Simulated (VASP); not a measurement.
Method: rev-vdW-DF2, VASP's PBE PAW potentials (set 64) (plane waves; VASP).

VASP input:

File POSCAR:
```
HgSe
1
   -0.0000000000     3.1094582820     3.1094582820
    3.1094582820     0.0000000000     3.1094582820
    3.1094582820     3.1094582820     0.0000000000
Hg Se
1 1
Direct
  0.0000000000   0.0000000000   0.0000000000
  0.2500000000   0.2500000000   0.2500000000
```

**INCAR**
```
SYSTEM = HgSe
PREC = Accurate
ENCUT = 520
EDIFF = 1E-6
NELM = 100
ALGO = Normal
LREAL = .FALSE.
LASPH = .TRUE.
ISMEAR = 1
SIGMA = 0.1
GGA = MK
PARAM1 = 0.1234568
PARAM2 = 0.7114
ZAB_VDW = -1.8867
LUSE_VDW = .TRUE.
AGGAC = 0.0
LMAXMIX = 6
LWAVE = .FALSE.
LCHARG = .FALSE.
IBRION = 2
ISIF = 3
NSW = 60
EDIFFG = -0.01
```

**KPOINTS**
```
kpoints
0
G
  9 9 9
0 0 0
```

POTCAR, in this order: Hg Se (PBE.64 set). Program: vasp_std.

Output

### OUTCAR
```
 ion  position               nearest neighbor table
   1  0.000  0.000  0.000-   2 2.69   2 2.69   2 2.69   2 2.69
   2  0.250  0.250  0.250-   1 2.69   1 2.69   1 2.69   1 2.69
  LATTYP: Found a face centered cubic cell.
 ALAT       =     6.2189165640
 Subroutine PRICEL returns:
 Original cell was already a primitive cell.
 Subroutine GETGRP returns: Found 24 space group operations
The static configuration has the point symmetry T_d .
The dynamic configuration has the point symmetry T_d .
 Subroutine INISYM returns: Found 24 space group operations
 Subroutine IBZKPT returns following result:
 Found     35 irreducible k-points:

 Following reciprocal coordinates:
            Coordinates               Weight
  0.000000  0.000000  0.000000      1.000000
  0.111111  0.000000  0.000000      8.000000
  0.222222  0.000000  0.000000      8.000000
  0.333333  0.000000  0.000000      8.000000
  0.444444  0.000000  0.000000      8.000000
  0.111111  0.111111  0.000000      6.000000
  0.222222  0.111111  0.000000     24.000000
  0.333333  0.111111  0.000000     24.000000
  0.444444  0.111111  0.000000     24.000000
 -0.444444  0.111111  0.000000     24.000000
 -0.333333  0.111111  0.000000     24.000000
 -0.222222  0.111111  0.000000     24.000000
 -0.111111  0.111111  0.000000     12.000000
  0.222222  0.222222  0.000000      6.000000
  0.333333  0.222222  0.000000     24.000000
  0.444444  0.222222  0.000000     24.000000
 -0.444444  0.222222  0.000000     24.000000
 -0.333333  0.222222  0.000000     24.000000
 -0.222222  0.222222  0.000000     12.000000
  0.333333  0.333333  0.000000      6.000000
  0.444444  0.333333  0.000000     24.000000
 -0.444444  0.333333  0.000000     24.000000
 -0.333333  0.333333  0.000000     12.000000
  0.444444  0.444444  0.000000      6.000000
...
```

File OSZICAR:
```
       N       E                     dE             d eps       ncg     rms          rms(c)
DAV:   1     0.115688928413E+03    0.11569E+03   -0.86250E+03   918   0.122E+03
DAV:   2     0.437060046540E+01   -0.11132E+03   -0.10494E+03  1010   0.280E+02
DAV:   3    -0.501771864769E+00   -0.48724E+01   -0.48503E+01  1080   0.591E+01
DAV:   4    -0.528768188774E+00   -0.26996E-01   -0.26988E-01   990   0.453E+00
DAV:   5    -0.528920237437E+00   -0.15205E-03   -0.15205E-03  1090   0.324E-01    0.694E+00
DAV:   6    -0.229415284899E+00    0.29950E+00   -0.64360E-01  1329   0.121E+01    0.550E+00
DAV:   7    -0.220923903198E+00    0.84914E-02   -0.11804E-01   955   0.285E+00    0.258E+00
DAV:   8    -0.219661031781E+00    0.12629E-02   -0.13715E-02   950   0.169E+00    0.190E-01
DAV:   9    -0.219447088933E+00    0.21394E-03   -0.20593E-03  1065   0.706E-01    0.695E-02
DAV:  10    -0.219434029354E+00    0.13060E-04   -0.18581E-04   960   0.200E-01    0.303E-02
DAV:  11    -0.219442339566E+00   -0.83102E-05   -0.34408E-05   990   0.694E-02    0.885E-03
DAV:  12    -0.219441009544E+00    0.13300E-05   -0.72603E-06   990   0.387E-02    0.364E-03
DAV:  13    -0.219440969219E+00    0.40325E-07   -0.59563E-07   470   0.611E-03
   1 F= -.21944097E+00 E0= -.21953686E+00  d E =-.219441E+00
```

**OUTCAR**
```
------------------------ aborting loop because EDIFF is reached ----------------------------------------
  FORCE on cell =-STRESS in cart. coord.  units (eV):
  Direction    XX          YY          ZZ          XY          YZ          ZX
  --------------------------------------------------------------------------------------
  Total       -0.0035586     -0.0035586     -0.0035586      0.0000000     -0.0000000      0.0000000
  in kB       -0.0948224     -0.0948224     -0.0948224      0.0000000     -0.0000000      0.0000000
  external PRESSURE =      -0.0948224 kB  Pullay stress =       0.0000000 kB
  volume of cell :       60.13
      direct lattice vectors                 reciprocal lattice vectors
     0.000000000  3.109458282  3.109458282    -0.160799713  0.160799713  0.160799713
     3.109458282  0.000000000  3.109458282     0.160799713 -0.160799713  0.160799713
     3.109458282  3.109458282  0.000000000     0.160799713  0.160799713 -0.160799713
  FREE ENERGIE OF THE ION-ELECTRON SYSTEM (eV)
  ---------------------------------------------------
  free  energy   TOTEN  =        -0.2194409692 eV

  energy  without entropy=       -0.2197286540  energy(sigma->0) =       -0.21953686

 reached required accuracy - stopping structural energy minimisation
```
(Selected blocks of OUTCAR.)

**OUTCAR**
```
 val. band max:        0.9000803819   @ k =   0.1111   0.0000   0.0000

 cond. band min:       1.0113859707   @ k =   0.0000   0.0000   0.0000


 Fermi energy:         1.0017535233

 k-point     1 :       0.0000    0.0000    0.0000
  band No.  band energies     occupation
      1     -12.0306      2.00000
      2      -5.7800      2.00000
      3      -5.7800      2.00000
      4      -5.7800      2.00000
      5      -5.1512      2.00000
      6      -5.1512      2.00000
      7      -0.1390      2.00000
      8       1.0114      0.83780
      9       1.0114      0.83780
     10       1.0114      0.83780
     11       6.5349      0.00000
     12       6.5349      0.00000
     13       6.5349      0.00000

 k-point     2 :       0.1111    0.0000    0.0000
  band No.  band energies     occupation
      1     -11.9850      2.00000
      2      -5.7587      2.00000
      3      -5.7587      2.00000
      4      -5.7579      2.00000
      5      -5.1528      2.00000
      6      -5.1528      2.00000
      7      -0.7736      2.00000
      8       0.9001      2.05356
      9       0.9001      2.05356
     10       1.4539     -0.00000
     11       6.1878      0.00000
     12       6.6942      0.00000
     13       6.6942      0.00000

 k-point     3 :       0.2222    0.0000    0.0000
  band No.  band energies     occupation
      1     -11.8669      2.00000
      2      -5.7085      2.00000
      3      -5.7085      2.00000
      4      -5.6603      2.00000
      5      -5.1510      2.00000
      6      -5.1510      2.00000
      7      -1.8588      2.00000
      8       0.6356      2.00000
      9       0.6356      2.00000
     10       1.9031     -0.00000
     11       6.1353      0.00000
     12       7.0144      0.00000
     13       7.0144      0.00000

 k-point     4 :       0.3333    0.0000    0.0000
  band No.  band energies     occupation
      1     -11.7278      2.00000
      2      -5.6600      2.00000
      3      -5.6600      2.00000
...
```

Unless said otherwise, spin-orbit coupling is left out, though it shifts the bands of the heavy elements here.

The compound is HgSe in the zinc blende structure. It was relaxed first, which changed the volume by +7 %. The start is the result of an earlier pass.
